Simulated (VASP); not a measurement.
**A slab model of Mo(110)**

Wanted: what it costs to take an electron out of Mo(110), held as cut.

Program: VASP 6.6.1. Level of theory: PBE; plane waves and PAW (Mo). Results are calculated unless marked as measured.

**1. The starting structure**

The cell holds 7 atoms: 7 Mo. Cell: a = 2.728 Å, b = 2.728 Å, c = 31.364 Å, α = 90.0°, β = 90.0°, γ = 70.5°. Vacuum lies along c.

**2. Potential and states of the slab**

A static run writes the electrostatic potential without exchange and correlation (LVHAR), which is flat in the vacuum and gives the level to count from. The dipole correction cancels the field that unlike faces would set up across the vacuum.

INCAR

```
SYSTEM = Mo
PREC = Normal
ENCUT = 300
EDIFF = 1E-06
NELM = 120
ISMEAR = -1
SIGMA = 0.1
LREAL = .FALSE.
ALGO = Fast
GGA = PE
NBANDS = 39
LASPH = .TRUE.
LORBIT = 11
LWAVE = .FALSE.
LCHARG = .TRUE.
IDIPOL = 3
LDIPOL = .TRUE.
DIPOL = 0.5 0.5 0.5
LVHAR = .TRUE.
LVACPOTAV = .TRUE.
LELF = .TRUE.
NEDOS = 1500
```

POSCAR

```
Mo
1.0
    2.2273863607     -1.5750000000      0.0000000000
    2.2273863607      1.5750000000      0.0000000000
    0.0000000000      0.0000000000     31.3643181644
Mo
7
Direct
    0.0000000000      0.0000000000      0.2869502838
    0.5000000000      0.5000000000      0.3579668559
    0.0000000000      0.0000000000      0.4289834279
    0.5000000000      0.5000000000      0.5000000000
    0.0000000000      0.0000000000      0.5710165721
    0.5000000000      0.5000000000      0.6420331441
    0.0000000000      0.0000000000      0.7130497162
```

KPOINTS

```
Automatic mesh
0
Gamma
16 16 1
0 0 0
```

KPOINTS_OPT

```
Line mode
14
Line-mode
Reciprocal
  0.00000000   0.00000000   0.00000000 GAMMA
  0.37500000  -0.37500000   0.00000000 X

  0.37500000  -0.37500000   0.00000000 X
  0.62500000   0.37500000   0.00000000 A1

  0.62500000   0.37500000   0.00000000 A1
  0.50000000   0.50000000   0.00000000 Y

  0.50000000   0.50000000   0.00000000 Y
  0.00000000   0.00000000   0.00000000 GAMMA
```

Potentials, in the order of the species: Mo (PBE family, release 64).

On the command line:

```
$ mpirun -np 2 vasp_std
```

What it wrote:

```text
[banner, memory and clock lines left out]
running    2 mpi-ranks, on    1 nodes
 distrk:  each k-point on    2 cores,    1 groups
 distr:  one band on    1 cores,    2 groups

 POSCAR found type information on POSCAR Mo
 POSCAR found :  1 types and       7 ions
 LDA part: xc-table for (Slater+PW92), standard interpolation
|                                                                             |
|           W    W    AA    RRRRR   N    N  II  N    N   GGGG   !!!           |
|           W    W   A  A   R    R  NN   N  II  NN   N  G    G  !!!           |
|           W    W  A    A  R    R  N N  N  II  N N  N  G       !!!           |
|           W WW W  AAAAAA  RRRRR   N  N N  II  N  N N  G  GGG   !            |
|           WW  WW  A    A  R   R   N   NN  II  N   NN  G    G                |
|           W    W  A    A  R    R  N    N  II  N    N   GGGG   !!!           |
|                                                                             |
|     The number of bands has been changed from the values supplied in        |
|     The orbitals not found in the WAVECAR file will be initialized with     |
|     random numbers, which is usually adequate. For correlated               |
|     calculations, however, you should redo the groundstate calculation.     |
|     I found NBANDS = 39. Now, NBANDS = 40.                                  |
|                                                                             |

 POSCAR, INCAR and KPOINTS ok, starting setup
 FFT: planning ... GRIDC
 FFT: planning ... GRID_SOFT
 FFT: planning ... GRID
 WAVECAR not read
 entering main loop
       N       E                     dE             d eps       ncg     rms          rms(c)
DAV:   1     0.115353995562E+03    0.11535E+03   -0.12401E+04  5888   0.556E+02
DAV:   2    -0.686577705794E+02   -0.18401E+03   -0.16650E+03  7520   0.162E+02
DAV:   3    -0.796110704194E+02   -0.10953E+02   -0.10144E+02  7496   0.356E+01
DAV:   4    -0.799480290567E+02   -0.33696E+00   -0.33171E+00  7064   0.650E+00
DAV:   5    -0.799574199150E+02   -0.93909E-02   -0.93617E-02  7872   0.968E-01    0.368E+01
RMM:   6    -0.920721787025E+02   -0.12115E+02   -0.15373E+01  6933   0.112E+01    0.259E+01
RMM:   7    -0.175086753898E+03   -0.83015E+02   -0.43950E+01  9050   0.153E+01    0.518E+01
RMM:   8    -0.101638581556E+03    0.73448E+02   -0.25708E+01  7410   0.130E+01    0.258E+01
RMM:   9    -0.769340811279E+02    0.24705E+02   -0.11789E+01  6627   0.993E+00    0.985E+00
RMM:  10    -0.747066472749E+02    0.22274E+01   -0.18900E+00  6242   0.473E+00    0.585E+00
RMM:  11    -0.746551013651E+02    0.51546E-01   -0.37076E-01  7078   0.179E+00    0.544E+00
RMM:  12    -0.746112738774E+02    0.43827E-01   -0.73121E-02  7400   0.782E-01    0.512E+00
RMM:  13    -0.743809416276E+02    0.23033E+00   -0.14991E-01  6846   0.127E+00    0.358E+00
RMM:  14    -0.742816528021E+02    0.99289E-01   -0.71572E-02  6356   0.875E-01    0.268E+00
RMM:  15    -0.741892053383E+02    0.92447E-01   -0.11517E-01  6865   0.109E+00    0.122E+00
RMM:  16    -0.741695596916E+02    0.19646E-01   -0.59996E-02  6493   0.781E-01    0.285E-01
RMM:  17    -0.741702634110E+02   -0.70372E-03   -0.80392E-03  7504   0.299E-01    0.216E-01
RMM:  18    -0.741705521292E+02   -0.28872E-03   -0.23136E-03  6968   0.155E-01    0.198E-01
RMM:  19    -0.741702033062E+02    0.34882E-03   -0.21301E-03  6714   0.171E-01    0.122E-01
RMM:  20    -0.741701926128E+02    0.10693E-04   -0.23525E-04  7390   0.528E-02    0.843E-02
RMM:  21    -0.741701876295E+02    0.49833E-05   -0.82567E-05  6739   0.317E-02    0.434E-02
RMM:  22    -0.741702476385E+02   -0.60009E-04   -0.50119E-05  7179   0.199E-02    0.669E-03
RMM:  23    -0.741702963414E+02   -0.48703E-04   -0.22159E-05  7341   0.124E-02    0.218E-02
RMM:  24    -0.741703165584E+02   -0.20217E-04   -0.74065E-06  6326   0.723E-03    0.129E-02
RMM:  25    -0.741703217072E+02   -0.51488E-05   -0.15376E-06  4531   0.325E-03    0.503E-03
RMM:  26    -0.741703241813E+02   -0.24741E-05   -0.53955E-07  3880   0.185E-03    0.280E-03
RMM:  27    -0.741703279320E+02   -0.37507E-05   -0.60914E-07  4205   0.174E-03    0.998E-04
RMM:  28    -0.741703295463E+02   -0.16143E-05   -0.10886E-07  2522   0.883E-04    0.139E-03
RMM:  29    -0.741703310512E+02   -0.15049E-05   -0.71720E-08  2534   0.939E-04    0.884E-04
RMM:  30    -0.741703320647E+02   -0.10134E-05   -0.34776E-08  1798   0.660E-04    0.886E-04
RMM:  31    -0.741703326068E+02   -0.54214E-06   -0.22337E-08  1255   0.575E-04
|                                                                             |
|           W    W    AA    RRRRR   N    N  II  N    N   GGGG   !!!           |
|           W    W   A  A   R    R  NN   N  II  NN   N  G    G  !!!           |
|           W    W  A    A  R    R  N N  N  II  N N  N  G       !!!           |
|           W WW W  AAAAAA  RRRRR   N  N N  II  N  N N  G  GGG   !            |
|           WW  WW  A    A  R   R   N   NN  II  N   NN  G    G                |
|           W    W  A    A  R    R  N    N  II  N    N   GGGG   !!!           |
|                                                                             |
|     Did not find any points to average over, which means that no vacuum     |
|     field-free region was found. Please increase the size of  your cell     |
|     in the dimension of the dipole correction to obtain accurate            |
|     workfunction values.                                                    |
|                                                                             |

   1 F= -.74170333E+02 E0= -.74081125E+02  d E =-.178416E+00
 Start KPOINTS_OPT (optional k-point list driver)
k-point batch [1-56\56]
       N       E                     dE             ncg
DAV:   1     0.713581292171E+04   -0.53263E+05     4552
DAV:   2    -0.294821249253E+04   -0.10084E+05     5808
DAV:   3    -0.355297079778E+04   -0.60476E+03     5872
DAV:   4    -0.356974714818E+04   -0.16776E+02     5504
DAV:   5    -0.357023112122E+04   -0.48397E+00     5912
DAV:   6    -0.357024230051E+04   -0.11179E-01     5824
DAV:   7    -0.357024260319E+04   -0.30268E-03     5912
DAV:   8    -0.357024261074E+04   -0.75425E-05     4400
DAV:   9    -0.357024261114E+04   -0.40520E-06     3816
```

Wall time 3.2 min (2 MPI ranks of Intel Xeon Platinum 8259CL at 2.50GHz (Skylake/Cascade Lake), shared host); peak memory 0.58 GiB.

Lines that name or quote the potential files are left out of all logs, and their timing lines are given in words.

Parts of OUTCAR (step 2):

```text
ion  position               nearest neighbor table
   1  0.000  0.000  0.287-   2 2.73   2 2.73   2 3.15   2 3.15
   2  0.500  0.500  0.358-   3 2.73   3 2.73   1 2.73   1 2.73   3 3.15   3 3.15   1 3.15   1 3.15

  LATTYP: Found a base centered orthorhombic cell.
 ALAT       =     3.1500000000
 B/A-ratio  =     1.4142135623
 C/A-ratio  =     9.9569264014

 Subroutine GETGRP returns: Found  8 space group operations
 (whereof  8 operations were pure point group operations)

The static configuration has the point symmetry D_2h.

 Found     73 irreducible k-points:

   k-points           NKPTS =     73   k-points in BZ     NKDIM =     73   number of bands    NBANDS=     40

   dimension x,y,z NGX =    12 NGY =   12 NGZ =  140
   dimension x,y,z NGXF=    24 NGYF=   24 NGZF=  280

   ENCUT  =  300.0 eV  22.05 Ry    4.70 a.u.   3.85  3.85 44.29*2*pi/ulx,y,z

   NELECT =      42.0000    total number of electrons

 k-points in reciprocal lattice and weights: Automatic mesh
   0.00000000  0.00000000  0.00000000       0.004
   0.06250000  0.00000000  0.00000000       0.016
   0.12500000  0.00000000  0.00000000       0.016
   0.18750000  0.00000000  0.00000000       0.016
   0.25000000  0.00000000  0.00000000       0.016
   0.31250000  0.00000000  0.00000000       0.016
   0.37500000  0.00000000  0.00000000       0.016
   0.43750000  0.00000000  0.00000000       0.016
   0.50000000  0.00000000  0.00000000       0.008
[...]
-0.43750000  0.43750000  0.00000000       0.008
   0.50000000  0.50000000  0.00000000       0.004

 dipolmoment           0.000000      0.000000     -0.000000 electrons x Angstroem

 average (electrostatic) potential at core
       1 -42.3728       2 -42.5667       3 -42.4958       4 -42.5107       5 -42.4958
       6 -42.5667       7 -42.3728

 E-fermi :   1.1071

 k-point     1 :       0.0000    0.0000    0.0000
  band No.  band energies     occupation
    ...
     18      -0.2849      2.00000
     19      -0.1033      1.99999
     20       0.0601      1.99994
     21       0.4288      1.99774
     22       0.9394      1.68512
     23       1.2860      0.28649
     24       1.7945      0.00207
     25       2.2034      0.00003
     26       2.2479      0.00002
     27       2.3716      0.00001
    ...

 k-point     2 :       0.0625    0.0000    0.0000
  band No.  band energies     occupation
    ...
     18      -0.2221      2.00000
     19      -0.1044      1.99999
     20       0.0079      1.99997
     21       0.5771      1.99007
     22       0.7091      1.96332
     23       1.4487      0.06358
     24       1.4837      0.04525
     25       1.9459      0.00045
     26       2.0988      0.00010
     27       2.1585      0.00005
    ...

 k-point     3 :       0.1250    0.0000    0.0000
  band No.  band energies     occupation
    ...
     20       0.1369      1.99988
     21       0.4038      1.99824
     22       0.7400      1.95035
     23       1.0881      1.09454
     24       1.1468      0.80414
     25       1.8472      0.00122
     26       1.9654      0.00037
     27       2.0182      0.00022
     28       2.2128      0.00003
     29       2.2653      0.00002
    ...

  Total       -5.2836945     -4.6679790     -3.2730742      0.0000000      0.0000000      0.0000000
  in kB      -38.4685949    -33.9858016    -23.8300240      0.0000000      0.0000000      0.0000000
  external PRESSURE =     -32.0948068 kB  Pullay stress =       0.0000000 kB

  energy-cutoff  :      300.00
  volume of cell :      220.06
      direct lattice vectors                 reciprocal lattice vectors
     2.227386361 -1.575000000  0.000000000     0.224478343 -0.317460317  0.000000000
     2.227386361  1.575000000  0.000000000     0.224478343  0.317460317  0.000000000
     0.000000000  0.000000000 31.364318164     0.000000000  0.000000000  0.031883365

 POSITION                                       TOTAL-FORCE (eV/Angst)
 -----------------------------------------------------------------------------------
      0.00000      0.00000      9.00000         0.000000      0.000000      0.646825
      2.22739      0.00000     11.22739         0.000000      0.000000     -0.639079
      0.00000      0.00000     13.45477        -0.000000      0.000000     -0.013734
      2.22739      0.00000     15.68216        -0.000000      0.000000      0.000000
      0.00000      0.00000     17.90955        -0.000000      0.000000      0.013734
      2.22739      0.00000     20.13693         0.000000      0.000000      0.639079
      0.00000      0.00000     22.36432         0.000000      0.000000     -0.646825
 -----------------------------------------------------------------------------------
    total drift:                                0.000000      0.000000     -0.000000

  FREE ENERGIE OF THE ION-ELECTRON SYSTEM (eV)
  ---------------------------------------------------
  free  energy   TOTEN  =       -74.1703326068 eV

  energy  without entropy=      -73.9919166605  energy(sigma->0) =      -74.08112463

 vacuum level on the upper side and lower side of the slab         5.783         5.783

 total charge
# of ion       s       p       d       tot
------------------------------------------
    1        0.499   0.394   4.279   5.172
    2        0.521   0.551   4.343   5.415
    3        0.522   0.558   4.348   5.427
    4        0.523   0.563   4.336   5.423
    5        0.522   0.558   4.348   5.427
    6        0.521   0.551   4.343   5.415
    7        0.499   0.394   4.279   5.172
--------------------------------------------------
tot          3.606   3.569  30.276  37.452

[... 3 further parts left out ...]
```

The data set Mo keeps the semicore shell frozen, which is cheaper and a little less accurate.

This step gave:

| Property | Result |
| --- | --- |
| electronic cycles | 31 |
| electrons | 42 |
| free energy (TOTEN) | -74.1703 eV |
| energy at zero smearing | -74.0811 eV |
| Fermi energy | 1.107 eV |
| metallic | yes |
| DOS at the Fermi level | 5.333 states/eV/cell |
| dipole moment | 0, 0, 0 e·Å |
| vacuum levels | 5.783, 5.783 eV |
| work functions of the upper and lower face | 4.676, 4.676 eV |

Electronic bands along the path, in eV, zero at the Fermi level; # counts the bands kept:

```
          point    #17    #18    #19    #20    #21    #22    #23    #24
              Γ  -1.41  -1.39  -1.21  -1.05  -0.68  -0.17   0.18   0.69
0.54 of the way  -1.87  -1.65  -1.48  -1.27  -1.26  -0.88  -0.14   0.23
              X  -1.21  -1.16  -0.28   0.23   0.29   0.74   1.67   1.75
0.46 of the way  -0.75  -0.07   0.34   1.15   1.18   1.37   1.43   1.53
             A1  -1.21  -1.16  -0.28   0.23   0.29   0.74   1.67   1.75
0.46 of the way  -0.66  -0.36   0.59   0.85   1.19   1.27   1.32   1.36
              Y  -0.50   0.41   0.49   0.85   0.93   1.10   1.30   1.47
0.54 of the way  -1.04  -0.96  -0.89  -0.81  -0.80  -0.61  -0.55  -0.09
              Γ  -1.41  -1.39  -1.21  -1.05  -0.68  -0.17   0.18   0.69
```

The density of states has structure finer than the step of the table below, so its rows give means over 0.5 eV, whole bins alone (the curve runs from -8.01 to 7.93 eV). Peaks (eV: height): total -3.85: 9.50, -2.83: 11.8, -1.64: 11.3, 2.22: 13; Mo s -4.74: 1.53, -1.70: 0.364; Mo p -3.79: 0.696, -2.83: 0.783, -1.64: 1.25; Mo d -2.83: 9.99, -1.64: 8.59, 2.22: 12.1.

Means over bins of 0.059 eV. The density of states by energy, zero at the Fermi level; means over each step; values in states/eV/cell:

```csv
energy (eV),total,Mo s,Mo p,Mo d
-7.5,0.00466,0.00355,1.4e-5,0
-7.0,0.121,0.0918,0.00295,7.5e-5
-6.5,0.344,0.250,0.0170,0.00353
-6.0,0.552,0.375,0.0424,0.0194
-5.5,1.20,0.585,0.0942,0.309
-5.0,4.43,1.19,0.239,2.42
-4.5,7.55,1.48,0.460,4.65
-4.0,9.06,1.25,0.638,6.09
-3.5,8.04,0.613,0.569,6.10
-3.0,10.9,0.165,0.710,9.28
-2.5,9.24,0.162,0.615,7.74
-2.0,9.02,0.258,0.880,7.09
-1.5,9.81,0.325,1.12,7.33
-1.0,5.87,0.226,0.786,4.03
-0.5,5.31,0.179,0.694,3.66
0.0,5.48,0.134,0.552,4.03
0.5,7.76,0.150,0.531,6.23
1.0,9.59,0.121,0.476,8.17
1.5,10.7,0.0988,0.326,9.64
2.0,12.4,0.105,0.309,11.4
2.5,10.0,0.178,0.321,9.08
3.0,6.50,0.185,0.390,5.50
3.5,4.67,0.156,0.360,3.78
4.0,2.74,0.115,0.262,2.09
4.5,2.03,0.113,0.316,1.36
5.0,1.51,0.0967,0.293,0.897
5.5,1.15,0.0752,0.269,0.613
6.0,1.26,0.0755,0.320,0.628
6.5,0.737,0.0517,0.217,0.320
7.0,0.753,0.0460,0.238,0.298
7.5,0.515,0.0336,0.163,0.202
```

The planar average of the electrostatic potential oscillates, so the rows of the table below give means over windows of 2.24 Å about each position, cut where the curve ends. Its maxima inside the range that stand out by 2 % of the span (Å: eV): 10.1: -2.10, 12.3: -2.24, 14.6: -2.18, 16.8: -2.18, 19.0: -2.24, 21.3: -2.10. Its minima: 9.0: -10.6, 11.2: -11.1, 13.4: -11.1, 15.7: -11.0, 17.9: -11.1, 20.2: -11.1, 22.4: -10.6.

Zero at the Fermi level. The planar average of the electrostatic potential by height; means over each step:

| height (Å) | planar average of the electrostatic potential (eV) |
| --- | --- |
| 1.12 | 4.68 |
| 3.36 | 4.68 |
| 5.60 | 4.62 |
| 7.84 | -1.26 |
| 10.08 | -6.73 |
| 12.32 | -6.90 |
| 14.56 | -6.84 |
| 16.80 | -6.84 |
| 19.04 | -6.90 |
| 21.28 | -6.73 |
| 23.52 | -1.28 |
| 25.76 | 4.62 |
| 28.00 | 4.68 |
| 30.24 | 4.68 |

Density of states in the PAW spheres, an atom over height of the layer and energy from the Fermi level.

Ten even steps from '_' (0.00 states/eV) to '@' (1.54 states/eV), each cell a mean:
```
##++++++++++##
**----------**
**----::----**
**----::----**
%%==========%%
@@**%%@@%%**@@
####%%%%%%####
####******####
@@@@%%%%%%@@@@
**@@@@@@@@@@**
++##******##++
**%%######%%**
--%%######%%--
::**********::
..--======--..
__..........__
______________
______________
______________
______________
______________
______________
```
Columns: height of the layer (Å) from 9 to 22.4; rows upwards: energy from the Fermi level (eV) from -7.9 to 0.5.

Force by atom:

```csv
atom,x (eV/Å),y (eV/Å),z (eV/Å),size
Mo1,0.000,0.000,0.647,0.647
Mo2,0.000,0.000,-0.639,0.639
Mo3,0.000,0.000,-0.014,0.014
Mo4,0.000,0.000,0.000,0.000
Mo5,0.000,0.000,0.014,0.014
Mo6,0.000,0.000,0.639,0.639
Mo7,0.000,0.000,-0.647,0.647
```

ELF in the ca plane at fractional y = 0.000, with atoms of Mo within 0.2 Å of it. It is the smooth field of the valence electrons, not physical close to the nuclei.

Ten even steps from '0' (0.00) to '9' (0.51), each cell a mean:
```
78852000258878852000258877973000011100000001
67853111368767863111358767874211222211000300
77985555689777886555579777886556555421117000
77998777899777898777899777898678887632103000
77986566699777896665689777886566666431000000
67864333478767874333368766884333333221000000
68852000258777852000258867973000111110001000
79852000258888852000158988973000011100000000
```
Columns run along c (16.0 Å, from fractional 0.36 to 0.87 of the cell), rows up along a (2.7 Å). Atoms in or near the plane, at fractional coordinates: Mo at (0.43, 0.00), Mo at (0.57, 0.00), Mo at (0.71, 0.00).

Valence density in the ca plane at fractional y = 0.000, with atoms of Mo within 0.2 Å of it. It is the smooth field of the valence electrons, not physical close to the nuclei.

Values in e/Å³, 5 rows by 16 columns, each cell a mean:
```
0.3 0.5 0.9 0.4 0.3 0.3 0.8 0.6 0.3 0.3 0.5 0.9 0.2 0.0 0.0 0.0
0.3 0.3 0.5 0.3 0.3 0.3 0.5 0.4 0.3 0.3 0.3 0.5 0.1 0.0 0.0 0.0
0.3 0.3 0.3 0.3 0.3 0.3 0.3 0.3 0.3 0.3 0.3 0.3 0.1 0.0 0.0 0.0
0.3 0.4 0.6 0.3 0.3 0.3 0.6 0.4 0.3 0.3 0.4 0.6 0.1 0.0 0.0 0.0
0.2 0.5 1.0 0.4 0.2 0.3 0.9 0.7 0.3 0.3 0.6 1.0 0.2 0.0 0.0 0.0
```
Columns run along c (16.0 Å, from fractional 0.36 to 0.87 of the cell), rows up along a (2.7 Å). Atoms in or near the plane, at fractional coordinates: Mo at (0.43, 0.00), Mo at (0.57, 0.00), Mo at (0.71, 0.00).

Electrostatic potential energy in the ca plane at fractional y = 0.000, with atoms of Mo within 0.2 Å of it. With pseudopotentials it is smooth inside the atoms' cores, unlike the true potential.

Ten even steps from '0' (-26 eV) to '9' (6 eV), each cell a mean:
```
88863000368888874100258888875100147899999999
88875212478888875312468888886322368999999999
78887545788877887545688877887655678999999999
77888777888777888777888877888877789999999999
77887666788777888666788877888766789999999999
78875333578878886433578877887433468999999999
88863101368888874100358888885200257999999999
88863000268888873000158888874100147899999999
```
Columns run along c (16.0 Å, from fractional 0.36 to 0.87 of the cell; values clipped at the 3rd and 97th percentile), rows up along a (2.7 Å). Atoms in or near the plane, at fractional coordinates: Mo at (0.43, 0.00), Mo at (0.57, 0.00), Mo at (0.71, 0.00).

The map of layer states is cut here 0.5 eV above the Fermi level, so it leaves out the states above that.

The vacuum level lies 4.68 eV above the Fermi level at the upper face; both faces agree, as the slab has next to no dipole.

The program found no field-free point at its default tolerance, but its printed level agrees with the flat part of the planar average.

On this mesh the fine structure of the density of states is sampling noise, and high empty states may be cut by the number of bands.

**3. Putting the energies together**

This step: slab, PBE; plane waves and PAW (VASP 6.6.1).

No new run; the numbers come from the runs before.

**4. What came out**

| Item | Value |
| --- | --- |
| work function of the clean slab | 4.68 eV |

In words: The work function is 4.68 eV at both faces. No atom was relaxed. The cell in the plane was kept as given and was not relaxed here.

[Lines on the potential files, build, host, timing and source positions are cut from VASP's logs without a mark.]

[Logs are printed without paths, hosts, clocks, repeated set-up lines and the standing remarks that a program may print on its own settings, such as how far it seeks lower states.]

[Hosts, paths, dates, database ids (printed as entryN), source tags and the programs' standing remarks are cut or masked in the printed files.]

[Runs that stopped without an error message from VASP are left out.]

[In band tables of VASP the shares of atoms and orbitals are scaled to a sum of 1 inside the atoms' spheres.]
